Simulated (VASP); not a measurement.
Output of a VASP run:

### OSZICAR
```
       N       E                     dE             d eps       ncg     rms          rms(c)
DAV:   1     0.312358787458E+03    0.31236E+03   -0.17723E+04   952   0.149E+03
DAV:   2    -0.227407791657E+02   -0.33510E+03   -0.32460E+03  1016   0.426E+02
DAV:   3    -0.498842082046E+02   -0.27143E+02   -0.26630E+02  1066   0.122E+02
DAV:   4    -0.504093385702E+02   -0.52513E+00   -0.52404E+00  1032   0.190E+01
DAV:   5    -0.504220078521E+02   -0.12669E-01   -0.12667E-01  1048   0.273E+00    0.328E+01
DAV:   6    -0.431270684685E+02    0.72949E+01   -0.37113E+01  1084   0.449E+01    0.130E+01
DAV:   7    -0.428929372581E+02    0.23413E+00   -0.19313E+00   952   0.100E+01    0.810E+00
DAV:   8    -0.428181640158E+02    0.74773E-01   -0.30202E-01  1112   0.503E+00    0.862E-01
DAV:   9    -0.428123467228E+02    0.58173E-02   -0.11757E-02   984   0.974E-01    0.270E-01
DAV:  10    -0.428100062894E+02    0.23404E-02   -0.15565E-02  1096   0.925E-01    0.793E-02
DAV:  11    -0.428099639435E+02    0.42346E-04   -0.11628E-03  1042   0.239E-01    0.330E-02
DAV:  12    -0.428099598311E+02    0.41124E-05   -0.11130E-04  1076   0.967E-02    0.144E-02
DAV:  13    -0.428099563199E+02    0.35112E-05   -0.20163E-05  1066   0.394E-02    0.198E-03
DAV:  14    -0.428099564574E+02   -0.13754E-06   -0.67480E-07   686   0.726E-03
   1 F= -.42809956E+02 E0= -.42809956E+02  d E =-.650315E-85
```

**OUTCAR**
```
------------------------ aborting loop because EDIFF is reached ----------------------------------------
  FORCE on cell =-STRESS in cart. coord.  units (eV):
  Direction    XX          YY          ZZ          XY          YZ          ZX
  --------------------------------------------------------------------------------------
  Total       -6.8669230     -6.8669230     -6.8669230     -0.0000000      0.0000000      0.0000000
  in kB     -167.0169530   -167.0169530   -167.0169530     -0.0000000      0.0000000      0.0000000
  external PRESSURE =    -167.0169530 kB  Pullay stress =       0.0000000 kB
  volume of cell :       65.87
      direct lattice vectors                 reciprocal lattice vectors
     4.038661000  0.000000000  0.000000000     0.247606818  0.000000000  0.000000000
     0.000000000  4.038661000  0.000000000     0.000000000  0.247606818  0.000000000
     0.000000000  0.000000000  4.038661000     0.000000000  0.000000000  0.247606818
 POSITION                                       TOTAL-FORCE (eV/Angst)
 -----------------------------------------------------------------------------------
      0.00000      0.00000      0.00000         0.000000      0.000000      0.000000
      2.01933      2.01933      2.01933         0.000000      0.000000      0.000000
      2.01933      0.00000      2.01933         0.000000      0.000000      0.000000
      0.00000      2.01933      2.01933         0.000000      0.000000      0.000000
      2.01933      2.01933      0.00000         0.000000      0.000000      0.000000
 -----------------------------------------------------------------------------------
    total drift:                                0.000000      0.000000      0.000000
  FREE ENERGIE OF THE ION-ELECTRON SYSTEM (eV)
  ---------------------------------------------------
  free  energy   TOTEN  =       -42.8099564574 eV

  energy  without entropy=      -42.8099564574  energy(sigma->0) =      -42.80995646
```
(Selected blocks of OUTCAR.)

File POSCAR:
```
NaTaO3
1
    4.0386610000     0.0000000000     0.0000000000
    0.0000000000     4.0386610000     0.0000000000
    0.0000000000     0.0000000000     4.0386610000
Na Ta O
1 1 3
Direct
  0.0000000000   0.0000000000   0.0000000000
  0.5000000000   0.5000000000   0.5000000000
  0.5000000000   0.0000000000   0.5000000000
  0.0000000000   0.5000000000   0.5000000000
  0.5000000000   0.5000000000   0.0000000000
```

Q: Reconstruct the remaining input files.

A: One answer among several that fit: the input of the run itself, PBEsol GGA, plane waves, VASP's PBE PAW potentials (set 64).

**KPOINTS**
```
kpoints
0
G
  6 6 6
```

**INCAR**
```
SYSTEM = NaTaO3
PREC = Accurate
ENCUT = 400
EDIFF = 1E-6
NELM = 100
ALGO = Normal
LREAL = .FALSE.
LASPH = .TRUE.
ISMEAR = 0
SIGMA = 0.01
GGA = PS
LMAXMIX = 6
LWAVE = .FALSE.
LCHARG = .FALSE.
ISIF = 2
```

POTCAR, in this order: Na_pv Ta_pv O (PBE.64 set). Program: vasp_std.

At this cut-off the stress carries a Pulay error, which pulls relaxed volumes low.

The structure comes from a computed database's NaTaO3 entry (Pm-3m); how it stands against other phases isn't given here. The cell was not relaxed at this level.
